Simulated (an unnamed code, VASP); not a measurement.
# Cross-check of TiSeS between VASP and the unnamed code, part 2 of 2

One calculation is typed for both programs; each brings its own data sets. How far apart do they land? The cell is taken from a series of runs on this material, whose earlier steps may have relaxed, scaled, displaced or heated it; both programs get it as it stands.

VASP 6.6.1 and the unnamed code.

So far: The structure; VASP: zone-centre phonons, PBEsol, pair 1.

## (3) the unnamed code: zone-centre phonons, PBEsol, pair 1

Level of this step: the unnamed code beside VASP: Kohn-Sham DFT, plane waves, PBEsol (unnamed code).

The unnamed code runs on its PAW soft_1 files.

The same cell, functional, mesh and smearing now go to the unnamed code, which takes its cutoff from its data sets.

File input.yaml:

```yaml
crystal:
  lattice:
    - [3.3417464737, 0.0, 0.0]
    - [-1.6708732369, 2.8940373392, 0.0]
    - [0.0, 0.0, 30.0]
  atoms:
    - { symbol: Ti, position: [0.0, 0.0, 0.3352471061] }
    - { symbol: S, position: [0.3333333333, 0.6666666667, 0.3812102464] }
    - { symbol: Se, position: [0.6666666667, 0.3333333333, 0.2802093142] }
  periodic: [true, true, false]
kpoints:
  mp_grid: { grid: [15, 15, 1] }
hamiltonian:
  xc: pbesol
  pseudopotentials: { kind: paw, paw: { folder: soft_1 }, xc_functional: pbe }
scf:
  occupations: { method: methfessel_paxton, width: 0.2 }
output:
  eigenvalues: true
phonons:
  method: dfpt
```

Command:

```bash
$ dft run input.yaml --threads 8 --pin off --max-ram 16384MiB --backend cpu --events-out ev --progress --plain --runs-dir out
```

Numbers of over 12 decimals in the logs are rounded to 6 here.

Output:

```text
Engine: dft, x86_64-unknown-linux-gnu
Pseudopotentials: kind: paw
Pseudopotential: Ti, paw, valence charge 12, recommended cutoff 420 eV (normal), soft_1/Ti.paw
Pseudopotential: S, paw, valence charge 6, recommended cutoff 420 eV (normal), soft_1/S.paw
Pseudopotential: Se, paw, valence charge 16, recommended cutoff 420 eV (normal), soft_1/Se.paw
Functional definition: PBEsol
  exchange = pbesol_x
  correlation = pbesol_c
Crystal: 3 atoms, lattice volume = 290.134 Å³
Basis set: ecut = 420 eV, 5741 PW (Γ), exchange–correlation on 48×48×432 points (8 copies of the dense FFT grid, shifted against one another)
Bands: 21, of which v1, the nominal top of the filled ones, is band 17 counted from 1 (16 counted from 0)
Symmetry: 6 space group operations
k-points: 64 of 225 (irreducible under 2 space group operations, time reversal used)
Non-local potential: Ti, projectors of the file, l = 0: 3, l = 1: 2, l = 2: 3, l = 3: 1
Non-local potential: S, projectors of the file, l = 0: 2, l = 1: 2, l = 2: 1
Non-local potential: Se, projectors of the file, l = 0: 2, l = 1: 2, l = 2: 3, l = 3: 1
PAW form: soft (Blöchl's): semilocal exchange-correlation on the pseudo side does not see the compensation charge
PAW frozen core: Ti, regenerated for the run's functional, and the local potential with it (the file was generated under x = pbe(κ = 0.804, μ = 0.219515), c = pbe(β = 0.066725))
PAW frozen core: S, regenerated for the run's functional, and the local potential with it (the file was generated under x = pbe(κ = 0.804, μ = 0.219515), c = pbe(β = 0.066725))
PAW frozen core: Se, regenerated for the run's functional, and the local potential with it (the file was generated under x = pbe(κ = 0.804, μ = 0.219515), c = pbe(β = 0.066725))
PAW one-centre angular grid: Ti, 590 points (default); XC on 64 Gauss nodes
PAW one-centre angular grid: S, 110 points (default); XC on 64 Gauss nodes
PAW one-centre angular grid: Se, 590 points (default); XC on 64 Gauss nodes
Initial density: superposition of atomic densities (neutral atoms: chi_scale 0, normalization atom)
Initial wavefunctions: pseudopotential atomic-orbital guess
Functional: x = pbesol(κ = 0.804, μ = 0.123457), c = pbesol(β = 0.046)
SCF iter   1: F=—  HF=-8787.390602 eV  |F-HF|=—  |Δ(HF+E_count)|=         —  Δρ=2.43e-2  dr2=2.39e0  ethr=3.10e-3  ⟨swp⟩=15.1  Hψ=11272  notcnv=0
preconditioner: auto → LDOS  [metal: Δε(μ)=0.055 eV  Ē_g=7.673 eV  σ=0.200 eV  W_gap=0.23  n_scr=18 (ndim 8)  ℏωp=8.7 eV  f_vac=0.764  D(μ)=0.72/eV (n_scr^D=6)  β→1.0]
SCF iter   2: F=—  HF=-8787.786978 eV  |F-HF|=—  |Δ(HF+E_count)|=   3.96e-1  S|Δr|=    0.00e0  Δρ=2.56e-2  dr2=4.10e0  ethr=3.10e-3  ⟨swp⟩=4.2  Hψ=3980  notcnv=0
SCF iter   3: F=—  HF=-8786.687206 eV  |F-HF|=—  |Δ(HF+E_count)|=    1.10e0  S|Δr|=    0.00e0  Δρ=4.07e-3  dr2=5.85e-2  ethr=3.10e-3  ⟨swp⟩=4.5  Hψ=3825  notcnv=0
SCF iter   4: F=—  HF=-8786.687101 eV  |F-HF|=—  |Δ(HF+E_count)|=   1.05e-4  S|Δr|=    0.00e0  Δρ=1.92e-3  dr2=3.07e-2  ethr=1.72e-4  ⟨swp⟩=3.3  Hψ=3549  notcnv=0
SCF iter   5: F=—  HF=-8786.683060 eV  |F-HF|=—  |Δ(HF+E_count)|=   4.04e-3  S|Δr|=    0.00e0  Δρ=5.22e-4  dr2=8.73e-4  ethr=9.04e-5  ⟨swp⟩=2.6  Hψ=2033  notcnv=0
SCF iter   6: F=—  HF=-8786.682902 eV  |F-HF|=—  |Δ(HF+E_count)|=   1.58e-4  S|Δr|=    0.00e0  Δρ=2.92e-4  dr2=5.10e-4  ethr=2.57e-6  ⟨swp⟩=3.7  Hψ=2518  notcnv=0
SCF iter   7: F=—  HF=-8786.682871 eV  |F-HF|=—  |Δ(HF+E_count)|=   3.07e-5  S|Δr|=    0.00e0  Δρ=1.22e-4  dr2=8.72e-5  ethr=1.50e-6  ⟨swp⟩=1.9  Hψ=1730  notcnv=0
SCF iter   8: F=—  HF=-8786.682865 eV  |F-HF|=—  |Δ(HF+E_count)|=   5.96e-6  S|Δr|=    0.00e0  Δρ=4.96e-5  dr2=1.32e-5  ethr=2.56e-7  ⟨swp⟩=2.1  Hψ=1961  notcnv=0
SCF iter   9: F=—  HF=-8786.682859 eV  |F-HF|=—  |Δ(HF+E_count)|=   6.95e-6  S|Δr|=    0.00e0  Δρ=1.15e-5  dr2=6.44e-7  ethr=3.88e-8  ⟨swp⟩=2.8  Hψ=2505  notcnv=0
SCF iter  10: F=—  HF=-8786.682854 eV  |F-HF|=—  |Δ(HF+E_count)|=   4.72e-6  S|Δr|=    0.00e0  Δρ=1.93e-6  dr2=2.64e-8  ethr=1.89e-9  ⟨swp⟩=3.1  Hψ=2589  notcnv=0
SCF iter  11: F=—  HF=-8786.682854 eV  |F-HF|=—  |Δ(HF+E_count)|=   2.18e-8  S|Δr|=    0.00e0  Δρ=5.62e-7  dr2=2.80e-9  ethr=7.76e-11  ⟨swp⟩=3.7  Hψ=3083  notcnv=0
SCF iter  12: F=—  HF=-8786.682854 eV  |F-HF|=—  |Δ(HF+E_count)|=   1.21e-9  S|Δr|=    0.00e0  Δρ=2.31e-7  dr2=1.91e-10  ethr=8.25e-12  ⟨swp⟩=3.5  Hψ=2756  notcnv=0
SCF iter  13: F=—  HF=-8786.682854 eV  |F-HF|=—  |Δ(HF+E_count)|=  8.75e-10  S|Δr|=    0.00e0  Δρ=5.37e-8  dr2=1.93e-11  ethr=1.00e-12  ⟨swp⟩=2.9  Hψ=2236  notcnv=0
SCF iter  14: F=-8786.682854 eV  HF=-8786.682854 eV  |F-HF|=4.37e-11  |Δ(HF+E_count)|=  1.24e-10  S|Δr|=    0.00e0  Δρ=1.20e-8  dr2=1.23e-12  ethr=1.00e-12  ⟨swp⟩=13.1  Hψ=9400  notcnv=0
SCF 1 converged in 14 iterations: F = -8786.682854 eV  dr2 = 1.23e-12
  greatest PAW one-centre occupation: 1.000 electrons in one spin orbital (limit 2), on the Se atom at site 2 (counted from 0), in its partial waves of l = 2
DFPT response loops at Γ: preconditioner auto → none (partly filled bands, converged f_vac=0.773); β = 0.50; Broyden in place of MSR1
SCF converged after 14 iterations
Stability not checked: this state was not tested for a lower state beside it, because cold or Methfessel-Paxton smearing, or corrected tetrahedra, fill the levels in a way that the test cannot read (fill_not_monotonic; see scf.lower_state_search)
Free energy (F): -8786.682854 eV
Harris-Foulkes:  -8786.682854 eV  (|F-HF|=4.37e-11)
Internal energy: -8786.684656 eV  (E = F + TS)
E sigma→0 (E₀):  -8786.683304 eV
Entropy (-TS):   0.001802 eV (0.601 meV/atom)
Fermi energy:    -5.390586 eV
Step filling:    the computed levels leave a gap of 0.0000 eV = 0.0 smearing widths at the electron count; against every level under it full and every level over it empty, smearing changes F+E_penalty+E_count by -0.315 meV and its σ→0 estimate by -0.766 meV
--- Per-component energies (eV) ---
  E_band       = -1057.021503
  E_kinetic    = 497.672708
  E_local      = -69228.522157  (includes V_loc(G=0)·N_el)
  E_nonlocal   = -256.964195
  E_hartree    = 34310.464708
  E_xc         = -288.818139
  E_vxc        = -319.141297  (∫ρ·V_xc dr)
  E_paw        = -3695.008642  (= ΣΔE_a)
  E_vpaw       = -370.995575  (= ΣTr[D̂ρ^β])
  E_aug_tail   = -0.000437  (compensation charges beyond the density's cutoff)
  E_ewald      = 29873.281712
  E_core_change = 1.209786  (= ΣΔE_core)
  E_smearing   = 0.001802  (= −TS)
  E_closure    = -0.000000  (closes the sum)
  Σ components = -8786.682854   (vs F -8786.682854, Δ=0.00e0)
--- Band table (eV; the first three rows and the last of 64) ---
  k-point 0: bands = [... 13 lower, -7.8780, -7.2493, -4.8143, -4.8143, -4.6821, -4.6821, -4.4664, -1.5348]
  k-point 1: bands = [... 13 lower, -7.8649, -7.0338, -5.4390, -5.2116, -4.6568, -4.3046, -4.1810, -1.8044]
  k-point 2: bands = [... 13 lower, -7.8357, -6.8153, -6.3678, -5.6297, -4.7430, -3.9521, -3.9354, -2.2585]
  k-point 63: bands = [... 13 lower, -8.5048, -8.4509, -7.8220, -7.2517, -4.4605, -3.9145, -3.3655, -2.5491]
--- Phonons (Γ-DFPT): 6 representative perturbations + reference, on 64 of 225 k-points (Σ response iterations 30) ---
  k mesh reduced under 2 symmetry operations, with k and −k counted as one. Each operation leaves every solved perturbation unchanged. A smaller set is not used because it would not reduce the number of displacements times k-points to solve
  ASR residual: 3.787e-5 → 0.000e0 eV/Å²; symmetrization residual: 2.719e-5 eV/Å²
  ASR residual per site (eV/Å²): 3.79e-5 2.29e-5 1.66e-5
  Γ frequencies (cm⁻¹): 0.00 0.00 0.00 135.16 135.16 240.99 240.99 250.90 388.67
  non-analytic LO–TO correction: not included (Born effective charges unavailable; polar crystals: no LO–TO splitting at Γ)
```

Wall time 37 s (8 threads of Intel Xeon Platinum 8581C at 2.10GHz (Emerald Rapids), shared host); peak memory 1.9 GiB.

Reading the cycles: dr2 is the Hartree energy of the density residual (eV), the measure of convergence; HF is the Harris–Foulkes estimate of the energy, which meets the free energy F at convergence.

## (4) Side by side

Known differences besides the potentials themselves: the unnamed code cuts the interaction across the vacuum, VASP repeats the sheet without a dipole correction; the data sets hold 34 valence electrons in the unnamed code (on its PAW soft_1 files) and 24 in VASP; the cutoff is 420 eV in the unnamed code and 500 eV in VASP; the unnamed code makes its cores anew for this functional, VASP keeps those of its PBE data sets. Total energies have different zeros and are not compared.

Compared:

| quantity | unnamed code | VASP | difference |
| --- | --- | --- | --- |
| optical mode 1 to 2 (cm⁻¹) | 135.2 | 136.6 | -1.03 % |
| optical mode 3 to 4 (cm⁻¹) | 241.0 | 241.5 | -0.22 % |
| optical mode 5 (cm⁻¹) | 250.9 | 251.3 | -0.15 % |
| optical mode 6 (cm⁻¹) | 388.7 | 389.1 | -0.12 % |

Modes are paired by rising frequency, not by their patterns, so a pair may set unlike modes beside each other; they are those without the splitting of longitudinal modes. Where the cell holds vacuum, a pressure given here is an average over it and none of the material.

## (5) VASP: zone-centre phonons, PBEsol, pair 2

Second derivatives magnify differences that forces hide, and they need a tight electronic threshold.

File INCAR:

```
SYSTEM = TiSeS
PREC = Accurate
ENCUT = 500
EDIFF = 1E-08
NELM = 120
ISMEAR = 1
SIGMA = 0.2
LREAL = .FALSE.
ALGO = Normal
GGA = PS
NBANDS = 18
LASPH = .TRUE.
LORBIT = 11
LWAVE = .FALSE.
LCHARG = .FALSE.
ISIF = 2
IBRION = 8
GGA_COMPAT = .FALSE.
NELMDL = -8
KPAR = 2
```

File POSCAR:

```
TiSeS
1.0
    3.3076470199      0.0000000000      0.0000000000
   -1.6538235100      2.9530993257      0.0000000000
    0.0000000000      0.0000000000     30.0000000000
Ti S Se
1 1 1
Direct
    0.0008402581      0.0016805161      0.3352744628
    0.3307097268      0.6614194536      0.3809486671
    0.6684500152      0.3369000303      0.2804435368
```

File KPOINTS:

```
Automatic mesh
0
Gamma
15 15 1
0 0 0
```

Potentials, in the order of the species: Ti_sv, S and Se (PBE family, release 64).

Command:

```bash
$ mpirun -np 2 vasp_std
```

Output:

```text
[banner, memory and clock lines left out]
running    2 mpi-ranks, on    1 nodes
[...]
[... a notice as in an earlier step ...]

 LDA part: xc-table for (Slater+PW92), standard interpolation
 POSCAR, INCAR and KPOINTS ok, starting setup
[...]
entering main loop
       N       E                     dE             d eps       ncg     rms          rms(c)
DAV:   1     0.173400835406E+03    0.17340E+03   -0.10495E+04  2816   0.976E+02
DAV:   2     0.257600855064E+01   -0.17082E+03   -0.16672E+03  3070   0.243E+02
DAV:   3    -0.221702283579E+02   -0.24746E+02   -0.24553E+02  3970   0.861E+01
DAV:   4    -0.232621688807E+02   -0.10919E+01   -0.10888E+01  3176   0.177E+01
[...]
DAV:  32    -0.202282692805E+02   -0.43700E-07    0.36286E-11  1694   0.112E-04    0.527E-05
DAV:  33    -0.202282692945E+02   -0.14092E-07    0.30058E-10  1592   0.556E-05    0.167E-05
DAV:  34    -0.202282692982E+02   -0.36757E-08    0.38085E-10  1516   0.330E-05
   1 F= -.20228269E+02 E0= -.20228644E+02  d E =0.112428E-02
[...]
RMM:  11    -0.735694807636E-01    0.26348E-06    0.28174E-07  6105   0.596E-04    0.424E-05
RMM:  12    -0.735695823269E-01   -0.10156E-06   -0.47222E-07  6275   0.336E-04    0.196E-05
RMM:  13    -0.735695734905E-01    0.88364E-08    0.29969E-08  6252   0.184E-04    0.121E-05
 first order change of Fermi-energy  -0.23280E-01
 force on displaced ion       3 direction 2 :   0.000  -2.870   0.280
 Linear response progress:
  Degree of freedom:   9/  9
       N       E                     dE             d eps       ncg     rms          rms(c)
RMM:   1    -0.134377773528E+00   -0.13438E+00   -0.50514E-03  5666   0.160E+00
RMM:   2    -0.127452873485E+00    0.69249E-02   -0.50750E-03  4615   0.395E-01    0.124E-01
RMM:   3    -0.127647786587E+00   -0.19491E-03   -0.10750E-03  4966   0.168E-01    0.950E-02
RMM:   4    -0.127819893545E+00   -0.17211E-03   -0.45436E-04  4917   0.148E-01    0.632E-02
[...]
RMM:  18    -0.127863267868E+00   -0.13142E-07   -0.44589E-08  6011   0.502E-05    0.900E-06
RMM:  19    -0.127863283609E+00   -0.15741E-07   -0.81591E-08  5911   0.323E-05    0.962E-06
RMM:  20    -0.127863281258E+00    0.23508E-08   -0.81434E-09  5870   0.232E-05    0.349E-06
 first order change of Fermi-energy  -0.58106E+00
 force on displaced ion       3 direction 3 :  -0.000   0.269  -9.743
 Linear response finished
```

Hardware: 2 MPI ranks of AMD EPYC 9R45 (Zen 5), shared host.

Parts of OUTCAR (step 5):

```text
  Total        1.3578553      0.2980654      0.0513310     -0.0000000     -0.0026034      0.0000000
  in kB        7.4241305      1.6296851      0.2806545     -0.0000000     -0.0142342      0.0000000
  external PRESSURE =       3.1114900 kB  Pullay stress =       0.0000000 kB

 POSITION                                       TOTAL-FORCE (eV/Angst)
 -----------------------------------------------------------------------------------
      0.00000      0.00496     10.05823         0.000000     -0.000829      0.007387
     -0.00000      1.95324     11.42846         0.000000     -0.000375      0.019612
      1.65382      0.99490      8.41331        -0.000000      0.001203     -0.026999
 -----------------------------------------------------------------------------------
    total drift:                                0.000002      0.000023     -0.000435

[... 2 further parts left out ...]
```

## (6) the unnamed code: zone-centre phonons, PBEsol, pair 2

The same cell, functional, mesh and smearing now go to the unnamed code, which takes its cutoff from its data sets.

The cell is taken from a series of runs on this material, whose earlier steps may have relaxed, scaled, displaced or heated it; both programs get it as it stands.

input.yaml, the sections that differ from step 3:

```yaml
crystal:
  lattice:
    - [3.3076470199, 0.0, 0.0]
    - [-1.65382351, 2.9530993257, 0.0]
    - [0.0, 0.0, 30.0]
  atoms:
    - { symbol: Ti, position: [0.0008402581, 0.0016805161, 0.3352744628] }
    - { symbol: S, position: [0.3307097268, 0.6614194536, 0.3809486671] }
    - { symbol: Se, position: [0.6684500151, 0.3369000303, 0.2804435368] }
  periodic: [true, true, false]
# kpoints, hamiltonian, scf, output, phonons: as in step 3
```

Command:

```bash
$ dft run input.yaml --threads 8 --pin off --max-ram 16384MiB --backend cpu --events-out ev --progress --plain --runs-dir out
```

Output:

```text
zone centre: on kpoints.mp_grid the ground state, and the responses unless they are solved on pairs of k-points, stand on 64 of the mesh's 225 k-points, reduced under 2 symmetry operations, with k and −k counted as one. Each operation leaves every solved displacement unchanged or reverses it
[...]
Crystal: 3 atoms, lattice volume = 293.034 Å³
[...]
k-point 2: bands = [... 13 lower, -7.7750, -6.8455, -6.5030, -5.5348, -4.8339, -3.9444, -3.9382, -2.3419]
  k-point 63: bands = [... 13 lower, -8.4991, -8.4288, -7.8248, -7.2535, -4.5194, -3.9785, -3.3239, -2.6229]
[...]
ASR residual: 5.734e-5 → 0.000e0 eV/Å²; symmetrization residual: 5.364e-6 eV/Å²
  ASR residual per site (eV/Å²): 5.73e-5 3.13e-5 2.56e-5
  Γ frequencies (cm⁻¹): 0.00 0.00 0.00 130.24 130.27 235.27 238.00 248.95 384.39
[...]
[key lines of the parts left out:]
SCF converged after 12 iterations
Free energy (F): -8786.684084 eV
Fermi energy:    -5.402522 eV
```

It took 49 s on 8 threads of Intel Xeon Platinum 8581C at 2.10GHz (Emerald Rapids), shared host; peak memory 1.9 GiB.

## (7) Side by side

What differs besides the data sets and the points named for the pairs above, as far as they apply: the data sets hold 34 valence electrons in the unnamed code (on its PAW soft_1 files) and 24 in VASP. Total energies have different zeros and are not compared.

The two programs side by side:

| quantity | unnamed code | VASP | difference |
| --- | --- | --- | --- |
| optical mode 1 (cm⁻¹) | 130.2 | 131.4 | -0.86 % |
| optical mode 2 (cm⁻¹) | 130.3 | 131.6 | -1.01 % |
| optical mode 3 (cm⁻¹) | 235.3 | 235.7 | -0.20 % |
| optical mode 4 (cm⁻¹) | 238.0 | 238.7 | -0.28 % |
| optical mode 5 (cm⁻¹) | 248.9 | 249.3 | -0.13 % |
| optical mode 6 (cm⁻¹) | 384.4 | 384.8 | -0.11 % |

Modes are paired by rising frequency, not by their patterns, so a pair may set unlike modes beside each other; they are those without the splitting of longitudinal modes. Where the cell holds vacuum, a pressure given here is an average over it and none of the material.

## (8) Results

```
r.m.s. difference of the optical zone-centre modes, each program's sorted by frequency (zone-centre phonons, PBEsol, pair 1) : 0.90 cm⁻¹
difference in optical mode 1 to 2 (zone-centre phonons, PBEsol, pair 1)                                                      : -1.0 %
r.m.s. difference of the optical zone-centre modes, each program's sorted by frequency (zone-centre phonons, PBEsol, pair 2) : 0.82 cm⁻¹
difference in optical mode 2 (zone-centre phonons, PBEsol, pair 2)                                                           : -1.0 %
```

What this shows: The r.m.s. difference of the optical zone-centre modes, each program's sorted by frequency is 0.90 cm⁻¹ (zone-centre phonons, PBEsol, pair 1). The data sets hold unlike numbers of valence electrons (34 in the unnamed code and 24 in VASP), so part of the differences may come from the potentials. Among the rows given in per cent, the largest difference of the zone-centre phonons, PBEsol, pair 1 pair is in optical mode 1 to 2, -1.0 %. Among the rows given in per cent, the largest difference of the zone-centre phonons, PBEsol, pair 2 pair is in optical mode 2, -1.0 %. How closely two codes agree says nothing of how well the functional describes the real material.

[Lines on the potential files, build, host, timing and source positions are cut from VASP's logs without a mark.]

[Logs are printed without paths, hosts, clocks, repeated set-up lines and the standing remarks that a program may print on its own settings, such as how far it seeks lower states.]

[Hosts, paths, dates, database ids (printed as entryN), source tags and the programs' standing remarks are cut or masked in the printed files.]

[VASP runs that did not converge can be left out without a line of their own.]
